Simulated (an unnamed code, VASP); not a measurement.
# SnO2: VASP beside the unnamed code

One calculation is typed for both programs; each brings its own data sets. How far apart do they land? The cell is taken from a series of runs on this material, whose earlier steps may have relaxed, scaled, displaced or heated it; both programs get it as it stands.

Calculated with the unnamed code; plane waves, with VASP 6.6.1 beside it; PBEsol, r2SCAN and PBEsol, spin-orbit coupling.

## Step 1: Set-up

The cell holds 3 atoms: 1 Sn and 2 O. Its edges and angles: a = 3.191 Å, b = 3.191 Å, c = 27.200 Å, α = 90.0°, β = 90.0°, γ = 120.0°. Vacuum lies along c.

As a file:

```xyz
3
Lattice="3.1913 0.0000 0.0000 -1.5957 2.7638 0.0000 0.0000 0.0000 27.2000" Properties=species:S:1:pos:R:3
Sn    0.0000    0.0000   13.6000
O     0.0000    1.8425   14.6054
O     1.5957    0.9213   12.5946
```

## Step 2: VASP: single point, PBEsol

With cell and atoms fixed, the geometry can't cause a difference; cores, projectors, grids and the points listed under the comparison can.

Lines of VASP's logs that name or quote its potential files are left out.

Input file INCAR:

```
SYSTEM = SnO2
PREC = Accurate
ENCUT = 520
EDIFF = 1E-06
NELM = 120
ISMEAR = -1
SIGMA = 0.02
LREAL = .FALSE.
ALGO = Normal
GGA = PS
NBANDS = 19
LORBIT = 11
LWAVE = .FALSE.
LCHARG = .FALSE.
ISIF = 2
LDIPOL = .TRUE.
IDIPOL = 3
DIPOL = 0.5 0.5 0.5
LVHAR = .TRUE.
LASPH = .TRUE.
GGA_COMPAT = .FALSE.
EFERMI = MIDGAP
NELMDL = -8
KPAR = 2
```

Input file POSCAR:

```
SnO2
1.0
    3.1913106965      0.0000000000      0.0000000000
   -1.5956553482      2.7637561345      0.0000000000
    0.0000000000      0.0000000000     27.2000000000
Sn O
1 2
Direct
    0.0000000000      0.0000000000      0.5000000000
    0.3333333333      0.6666666667      0.5369635201
    0.6666666667      0.3333333333      0.4630364799
```

Input file KPOINTS:

```
Automatic mesh
0
Gamma
9 9 1
0 0 0
```

Potentials, in the order of the species: Sn_d and O (PBE family, release 64).

Launch:

```sh
$ mpirun -np 2 vasp_std
```

Numbers of over 12 decimals in the logs are rounded to 6 here.

Log:

```text
[banner, memory and clock lines left out]
running    2 mpi-ranks, on    1 nodes
 distrk:  each k-point on    1 cores,    2 groups
 distr:  one band on    1 cores,    1 groups

 POSCAR found type information on POSCAR SnO
 POSCAR found :  2 types and       3 ions
|                                                                             |
|               ----> ADVICE to this user running VASP <----                  |
|                                                                             |
|     You enforced a specific xc type in the INCAR file but a different       |
|     [... a line on the potential file left out ...]
|     I HOPE YOU KNOW WHAT YOU ARE DOING!                                     |
|                                                                             |

 LDA part: xc-table for (Slater+PW92), standard interpolation
 POSCAR, INCAR and KPOINTS ok, starting setup
 FFT: planning ... GRIDC
 FFT: planning ... GRID_SOFT
 FFT: planning ... GRID
 WAVECAR not read
 entering main loop
       N       E                     dE             d eps       ncg     rms          rms(c)
DAV:   1     0.236153964192E+03    0.23615E+03   -0.11694E+04   544   0.113E+03
DAV:   2     0.138715307578E+02   -0.22228E+03   -0.21401E+03   612   0.273E+02
DAV:   3    -0.209577611434E+02   -0.34829E+02   -0.34733E+02   600   0.130E+02
DAV:   4    -0.219384624745E+02   -0.98070E+00   -0.98016E+00   647   0.250E+01
DAV:   5    -0.219502611856E+02   -0.11799E-01   -0.11797E-01   640   0.274E+00
DAV:   6    -0.219505243282E+02   -0.26314E-03   -0.26314E-03   630   0.377E-01
DAV:   7    -0.219505411798E+02   -0.16852E-04   -0.16852E-04   669   0.774E-02
DAV:   8    -0.219505412587E+02   -0.78900E-07   -0.78965E-07   531   0.574E-03    0.102E+01
DAV:   9    -0.193179197405E+02    0.26326E+01   -0.11912E+01   718   0.575E+01    0.446E+00
DAV:  10    -0.193103303325E+02    0.75894E-02   -0.66777E-01   471   0.623E+00    0.223E+00
DAV:  11    -0.192836429088E+02    0.26687E-01   -0.73621E-02   558   0.280E+00    0.682E-01
DAV:  12    -0.192796985626E+02    0.39443E-02   -0.13175E-02   692   0.196E+00    0.928E-02
DAV:  13    -0.192801369450E+02   -0.43838E-03   -0.19589E-03   518   0.421E-01    0.394E-02
DAV:  14    -0.192801722657E+02   -0.35321E-04   -0.15507E-04   667   0.116E-01    0.172E-02
DAV:  15    -0.192801836103E+02   -0.11345E-04   -0.20431E-05   608   0.278E-02    0.110E-02
DAV:  16    -0.192802130310E+02   -0.29421E-04   -0.28871E-05   634   0.661E-02    0.876E-03
DAV:  17    -0.192803204507E+02   -0.10742E-03   -0.30032E-05   539   0.216E-02    0.466E-03
DAV:  18    -0.192803681246E+02   -0.47674E-04   -0.35265E-06   519   0.159E-02    0.186E-03
DAV:  19    -0.192803969549E+02   -0.28830E-04   -0.71215E-07   498   0.549E-03    0.131E-03
DAV:  20    -0.192804231101E+02   -0.26155E-04   -0.82345E-07   470   0.399E-03    0.570E-04
DAV:  21    -0.192804313426E+02   -0.82325E-05   -0.25836E-07   504   0.287E-03    0.321E-04
DAV:  22    -0.192804340786E+02   -0.27359E-05   -0.32687E-08   536   0.117E-03    0.272E-04
DAV:  23    -0.192804354570E+02   -0.13784E-05   -0.18210E-08   468   0.750E-04    0.806E-05
DAV:  24    -0.192804359123E+02   -0.45532E-06   -0.45229E-09   471   0.480E-04
   1 F= -.19280436E+02 E0= -.19280436E+02  d E =0.000000E+00
```

OUTCAR, selected parts (step 2):

```text
ion  position               nearest neighbor table
   1  0.000  0.000  0.500-   2 2.10   3 2.10   2 2.10   3 2.10   3 2.10   2 2.10
   2  0.333  0.667  0.537-   1 2.10   1 2.10   1 2.10
   3  0.667  0.333  0.463-   1 2.10   1 2.10   1 2.10

  LATTYP: Found a hexagonal cell.
 ALAT       =     3.1913106965
 C/A-ratio  =     8.5231438073

 Subroutine GETGRP returns: Found 12 space group operations
 (whereof 12 operations were pure point group operations)

The static configuration has the point symmetry D_3d.

 Found     12 irreducible k-points:

   k-points           NKPTS =     12   k-points in BZ     NKDIM =     12   number of bands    NBANDS=     19

   dimension x,y,z NGX =    24 NGY =   24 NGZ =  210
   dimension x,y,z NGXF=    48 NGYF=   48 NGZF=  420

   ENCUT  =  520.0 eV  38.22 Ry    6.18 a.u.   5.93  5.93 50.57*2*pi/ulx,y,z

   NELECT =      26.0000    total number of electrons

 k-points in reciprocal lattice and weights: Automatic mesh
   0.00000000  0.00000000  0.00000000       0.012
   0.11111111 -0.00000000  0.00000000       0.074
   0.22222222  0.00000000  0.00000000       0.074
   0.33333333  0.00000000  0.00000000       0.074
   0.44444444  0.00000000  0.00000000       0.074
   0.11111111  0.11111111  0.00000000       0.074
   0.22222222  0.11111111  0.00000000       0.148
   0.33333333  0.11111111  0.00000000       0.148
   0.44444444  0.11111111  0.00000000       0.074
   0.22222222  0.22222222  0.00000000       0.074
   0.33333333  0.22222222  0.00000000       0.148
   0.33333333  0.33333333  0.00000000       0.025

 dipolmoment           0.000000      0.000000     -0.000000 electrons x Angstroem

 average (electrostatic) potential at core
       1-111.0177       2 -79.5342       3 -79.5342

 E-fermi :  -4.9545

 k-point     1 :       0.0000    0.0000    0.0000
  band No.  band energies     occupation
    ...
      9      -7.5440      2.00000
     10      -7.5440      2.00000
     11      -7.0470      2.00000
     12      -7.0470      2.00000
     13      -6.9626      2.00000
     14      -3.5622      0.00000
     15      -0.5189      0.00000
     16       1.8972      0.00000
     17       1.9098      0.00000
     18       2.2169      0.00000
    ...

 k-point     2 :       0.1111   -0.0000    0.0000
  band No.  band energies     occupation
    ...
      9      -8.1456      2.00000
     10      -7.8546      2.00000
     11      -7.3965      2.00000
     12      -6.9191      2.00000
     13      -6.6719      2.00000
     14      -2.9616      0.00000
     15      -0.0773      0.00000
     16       2.0967      0.00000
     17       2.1591      0.00000
     18       2.4370      0.00000
    ...

 k-point     3 :       0.2222    0.0000    0.0000
  band No.  band energies     occupation
    ...
      9      -9.1390      2.00000
     10      -8.4207      2.00000
     11      -7.6241      2.00000
     12      -6.7934      2.00000
     13      -6.5392      2.00000
     14      -1.8087      0.00000
     15       0.7264      0.00000
     16       2.5377      0.00000
     17       2.9075      0.00000
     18       3.0903      0.00000
    ...

  Total        0.2523004      0.2523004      0.0663179      0.0000000     -0.0000000      0.0000000
  in kB        1.6849649      1.6849649      0.4428979      0.0000000     -0.0000000      0.0000000
  external PRESSURE =       1.2709426 kB  Pullay stress =       0.0000000 kB

  energy-cutoff  :      520.00
  volume of cell :      239.90
      direct lattice vectors                 reciprocal lattice vectors
     3.191310696  0.000000000  0.000000000     0.313350875  0.180913212  0.000000000
    -1.595655348  2.763756134  0.000000000     0.000000000  0.361826424  0.000000000
     0.000000000  0.000000000 27.200000000     0.000000000  0.000000000  0.036764706

 POSITION                                       TOTAL-FORCE (eV/Angst)
 -----------------------------------------------------------------------------------
      0.00000      0.00000     13.60000        -0.000000      0.000000      0.000000
     -0.00000      1.84250     14.60541        -0.000000      0.000000      0.061913
      1.59566      0.92125     12.59459         0.000000      0.000000     -0.061913
 -----------------------------------------------------------------------------------
    total drift:                                0.000000      0.000000     -0.000000

  FREE ENERGIE OF THE ION-ELECTRON SYSTEM (eV)
  ---------------------------------------------------
  free  energy   TOTEN  =       -19.2804359123 eV

  energy  without entropy=      -19.2804359123  energy(sigma->0) =      -19.28043591

 vacuum level on the upper side and lower side of the slab         2.066         2.066

 total charge
# of ion       s       p       d       tot
------------------------------------------
    1        0.920   1.087  10.340  12.346
    2        1.572   3.422   0.000   4.993
    3        1.572   3.422   0.000   4.993
--------------------------------------------------
tot          4.063   7.931  10.340  22.333

[... 3 further parts left out ...]
```

The gap is read on the k-mesh alone, so it is an upper bound where the band edges lie off the mesh. The PAW data sets were made with PBE, which is usual practice but a small mismatch for other functionals.

## Step 3: unnamed code: single point, PBEsol

The unnamed code runs on its PAW soft_1 files.

The same cell, functional, mesh and smearing now go to the unnamed code, which takes its cutoff from its data sets.

Input file input.yaml:

```yaml
crystal:
  lattice:
    - [3.1913106965, 0.0, 0.0]
    - [-1.5956553482, 2.7637561345, 0.0]
    - [0.0, 0.0, 27.2]
  atoms:
    - { symbol: Sn, position: [0.0, 0.0, 0.5] }
    - { symbol: O, position: [0.3333333333, 0.6666666667, 0.5369635201] }
    - { symbol: O, position: [0.6666666667, 0.3333333333, 0.4630364799] }
  periodic: [true, true, false]
kpoints:
  mp_grid: { grid: [9, 9, 1] }
  band_path:
    path:
      - [0, 0, 0]
      - [0.5, 0, 0]
      - [0.3333333333333, 0.3333333333333, 0]
      - [0, 0, 0]
    npoints: 10
hamiltonian:
  xc: pbesol
  pseudopotentials: { kind: paw, paw: { folder: soft_1 }, xc_functional: pbe }
scf:
  occupations: { method: fermi_dirac, width: 0.02 }
  n_extra_bands: 5
output:
  eigenvalues: true
  write_density: true
  write_potential: true
  elf: true
  volumetric_format: npy
```

Launch:

```sh
$ dft run input.yaml --threads 4 --pin off --max-ram 17510MiB --backend cpu --events-out ev --progress --plain --runs-dir out
```

Log:

```text
scf.n_extra_bands = 5 over 13 filled bands (N_el = 26.0): the run solves 18 bands
Engine: dft, aarch64-unknown-linux-gnu
Pseudopotentials: kind: paw
Pseudopotential: Sn, paw, valence charge 14, recommended cutoff 420 eV (normal), soft_1/Sn.paw
Pseudopotential: O, paw, valence charge 6, recommended cutoff 420 eV (normal), soft_1/O.paw
Functional definition: PBEsol
  exchange = pbesol_x
  correlation = pbesol_c
Crystal: 3 atoms, lattice volume = 239.904 Å³
Basis set: ecut = 420 eV, 4759 PW (Γ)
Bands: 18, of which v1, the nominal top of the filled ones, is band 13 counted from 1 (12 counted from 0)
Symmetry: 12 space group operations
Space group: P-3m1 (ITA 164), of the structure as read, at distance tolerance 6.2e-5 Å
k-points: 12 of 81
Non-local potential: Sn, projectors of the file, l = 0: 2, l = 1: 2, l = 2: 2, l = 3: 1
Non-local potential: O, projectors of the file, l = 0: 2, l = 1: 2, l = 2: 1
PAW form: soft (Blöchl's): semilocal exchange-correlation on the pseudo side does not see the compensation charge
PAW frozen core: Sn, regenerated for the run's functional, and the local potential with it (the file was generated under x = pbe(κ = 0.804, μ = 0.219515), c = pbe(β = 0.066725))
PAW frozen core: O, regenerated for the run's functional, and the local potential with it (the file was generated under x = pbe(κ = 0.804, μ = 0.219515), c = pbe(β = 0.066725))
PAW one-centre angular grid: Sn, 590 points (default); XC on 64 Gauss nodes
PAW one-centre angular grid: O, 110 points (default); XC on 64 Gauss nodes
Initial density: superposition of atomic densities (neutral atoms: chi_scale 0, normalization atom)
Initial wavefunctions: pseudopotential atomic-orbital guess
Functional: x = pbesol(κ = 0.804, μ = 0.123457), c = pbesol(β = 0.046)
SCF iter   1: F=—  HF=-7073.687965 eV  |F-HF|=—  |Δ(HF+E_count)|=         —  Δρ=5.99e-2  dr2=9.17e0  ethr=3.10e-3  ⟨swp⟩=14.0  Hψ=2028  notcnv=0
preconditioner: auto → none  [insulator: Δε(μ)=4.438 eV  Ē_g=20.005 eV  σ=0.020 eV  W_gap=1.00  n_scr=16 (ndim 8)  ℏωp=12.2 eV  f_vac=0.798  D(μ)=0.00/eV (n_scr^D=0)  ε∞_Penn≈1.4]
SCF iter   2: F=—  HF=-7071.831676 eV  |F-HF|=—  |Δ(HF+E_count)|=    1.86e0  Δρ=4.28e-2  dr2=2.66e0  ethr=3.10e-3  ⟨swp⟩=5.5  Hψ=799  notcnv=0  defer=12
SCF iter   3: F=—  HF=-7071.090460 eV  |F-HF|=—  |Δ(HF+E_count)|=   7.41e-1  Δρ=9.77e-3  dr2=1.06e-1  ethr=3.10e-3  ⟨swp⟩=3.8  Hψ=634  notcnv=0  defer=12
SCF iter   4: F=—  HF=-7071.077599 eV  |F-HF|=—  |Δ(HF+E_count)|=   1.29e-2  Δρ=9.77e-4  dr2=1.71e-3  ethr=4.09e-4  ⟨swp⟩=3.8  Hψ=456  notcnv=0  defer=12
SCF iter   5: F=—  HF=-7071.076776 eV  |F-HF|=—  |Δ(HF+E_count)|=   8.23e-4  Δρ=3.31e-4  dr2=1.08e-4  ethr=6.56e-6  ⟨swp⟩=4.4  Hψ=622  notcnv=0  defer=12
SCF iter   6: F=—  HF=-7071.076775 eV  |F-HF|=—  |Δ(HF+E_count)|=   7.35e-7  Δρ=2.12e-4  dr2=5.83e-5  ethr=4.17e-7  ⟨swp⟩=2.9  Hψ=453  notcnv=0  defer=12
SCF iter   7: F=—  HF=-7071.076749 eV  |F-HF|=—  |Δ(HF+E_count)|=   2.63e-5  Δρ=6.17e-5  dr2=4.63e-6  ethr=2.24e-7  ⟨swp⟩=2.6  Hψ=402  notcnv=0  defer=12
SCF iter   8: F=—  HF=-7071.076747 eV  |F-HF|=—  |Δ(HF+E_count)|=   1.68e-6  Δρ=8.84e-6  dr2=1.33e-7  ethr=1.78e-8  ⟨swp⟩=2.6  Hψ=435  notcnv=0  defer=12
SCF iter   9: F=-7071.076747 eV  HF=-7071.076747 eV  |F-HF|=6.40e-10  |Δ(HF+E_count)|=   4.54e-8  Δρ=8.01e-7  dr2=1.00e-9  ethr=3.85e-10  ⟨swp⟩=16.4  Hψ=1118  notcnv=0
SCF 1 converged in 9 iterations: F = -7071.076747 eV  dr2 = 1.00e-9
  greatest PAW one-centre occupation: 0.996 electrons in one spin orbital (limit 2), on the Sn atom at site 0 (counted from 0), in its partial waves of l = 2
NSCF: frozen V_eff on 31 k-points
WARN: The output density's exchange-correlation potential varies sharply where the density is thin. Do not read a vacuum level from v_tot or v_xc, or from such a field of the output density. On a cell that repeats whose density bears no net charge and no dipole along the vacuum's axis use v_es (v_loc + v_h of the components); under efield.dipole_correction with no amplitude use v_es + v_field, which holds any externa [...]
SCF converged after 9 iterations
Free energy (F): -7071.076747 eV
Harris-Foulkes:  -7071.076747 eV  (|F-HF|=6.40e-10)
Internal energy: -7071.076747 eV  (E = F + TS)
E sigma→0 (E₀):  -7071.076747 eV
Fermi energy:    -6.980464 eV
--- Per-component energies (eV) ---
  E_band       = -505.223082
  E_kinetic    = 506.378021
  E_local      = -42023.279765  (includes V_loc(G=0)·N_el)
  E_nonlocal   = 252.487236
  E_hartree    = 20717.471462
  E_xc         = -265.193915
  E_vxc        = -260.956815  (∫ρ·V_xc dr)
  E_paw        = -4613.332566  (= ΣΔE_a)
  E_vpaw       = -414.795525  (= ΣTr[D̂ρ^β])
  E_aug_tail   = 0.001861  (compensation charges beyond the density's cutoff)
  E_ewald      = 18354.035504
  E_core_change = 0.355415  (= ΣΔE_core)
  E_smearing   = -0.000000  (= −TS)
  E_closure    = 0.000000  (closes the sum)
  Σ components = -7071.076747   (vs F -7071.076747, Δ=0.00e0)
--- Band table (eV; the first three rows and the last of 12) ---
  k-point 0: bands = [... 9 lower, -9.5918, -9.0955, -9.0955, -9.0143, -5.6039, -2.5698, -0.1656 (-0.1815°), -0.1552, ... 1 higher]
  k-point 1: bands = [... 9 lower, -9.9017, -9.4443, -8.9679, -8.7273, -5.0058, -2.1284, 0.0369 (0.0250°), 0.0841, ... 1 higher]
  k-point 2: bands = [... 9 lower, -10.4670, -9.6770, -8.8433, -8.5978, -3.8556, -1.3228, 0.4742 (0.4727°), 0.8343, ... 1 higher]
  k-point 11: bands = [... 9 lower, -12.0165, -11.0427, -8.5486, -8.5486, -1.8729, 1.5980, 2.0405, 2.0405, ... 1 higher]
  ° read free of the cell's end (the report's vacuum.weakly_bound_levels)
```

It took 2.4 s on 4 threads of Arm Neoverse V1, shared host; peak memory 0.56 GiB.

## Step 4: Comparison

Known differences besides the potentials themselves: the unnamed code cuts the interaction across the vacuum, VASP repeats the sheet with a dipole correction (LDIPOL); the cutoff is 420 eV in the unnamed code and 520 eV in VASP; the unnamed code makes its cores anew for this functional, VASP keeps those of its PBE data sets. Total energies have different zeros and are not compared.

Both answers:

```
              quantity  unnamed  VASP  difference
gap on the k mesh (eV)   2.803  2.785      +0.018
```

A gap on the mesh is an upper bound, since the band edges may lie between its points. Where the cell holds vacuum, a pressure given here is an average over it and none of the material.

## Step 5: unnamed code: single point, r2SCAN

A single point takes one fixed geometry, so differences don't come from the geometry; what else differs is listed under the comparison.

The cell is taken from a series of runs on this material, whose earlier steps may have relaxed, scaled, displaced or heated it; both programs get it as it stands.

input.yaml, the sections that differ from step 3:

```yaml
kpoints:
  mp_grid: { grid: [9, 9, 1] }
  band_path:
    path:
      - [0.0, 0.0, 0.0]
      - [0.5, 0.0, 0.0]
      - [0.3333333333, 0.3333333333, 0.0]
      - [0.2333333333, 0.2333333333, 0.0]
      - [0.05, 0.0, 0.0]
    npoints: 1
hamiltonian:
  xc: r2scan
  pseudopotentials: { kind: paw, paw: { folder: soft_1 } }
scf:
  occupations: { method: fixed }
  n_extra_bands: 5
# crystal, output: as in step 3
```

Log:

```text
[...]
Crystal: 3 atoms, lattice volume = 239.904 Å³
Basis set: ecut = 500 eV, 6069 PW (Γ), exchange–correlation on 96×96×800 points (64 copies of the dense FFT grid, shifted against one another)
Bands: 18, of which v1, the nominal top of the filled ones, is band 13 counted from 1 (12 counted from 0)
Symmetry: 12 space group operations
[...]
k-points: 12 of 81
[...]
k-point 1: bands = [... 9 lower, -10.2502, -9.7868, -9.3188, -9.1022, -4.7594, -1.6643 (-1.6643°), 0.3028 (0.2344°), 0.3415, ... 1 higher]
  k-point 2: bands = [... 9 lower, -10.8123, -10.0324, -9.1899, -8.9794, -3.5567, -0.8307 (-0.8307°), 0.8542 (0.8405°), 1.0944, ... 1 higher]
  k-point 11: bands = [... 9 lower, -12.3601, -11.3594, -8.9218, -8.9218, -1.4257, 2.2006, 2.7004, 2.7004, ... 1 higher]
  ° read free of the cell's end (the report's vacuum.weakly_bound_levels)
[key lines of the parts left out:]
SCF converged after 9 iterations
Free energy (F): -7175.561714 eV
Fermi energy:    -8.785291 eV
```

It took 4.4 s on 4 threads of Arm Neoverse V1, shared host; peak memory 0.9 GiB.

(Continued in part 2 of 2.)

[Lines on the potential files, build, host, timing and source positions are cut from VASP's logs without a mark.]

[Logs are printed without paths, hosts, clocks, repeated set-up lines and the standing remarks that a program may print on its own settings, such as how far it seeks lower states.]

[Hosts, paths, dates, database ids (printed as entryN), source tags and the programs' standing remarks are cut or masked in the printed files.]

[VASP runs that did not converge can be left out without a line of their own.]
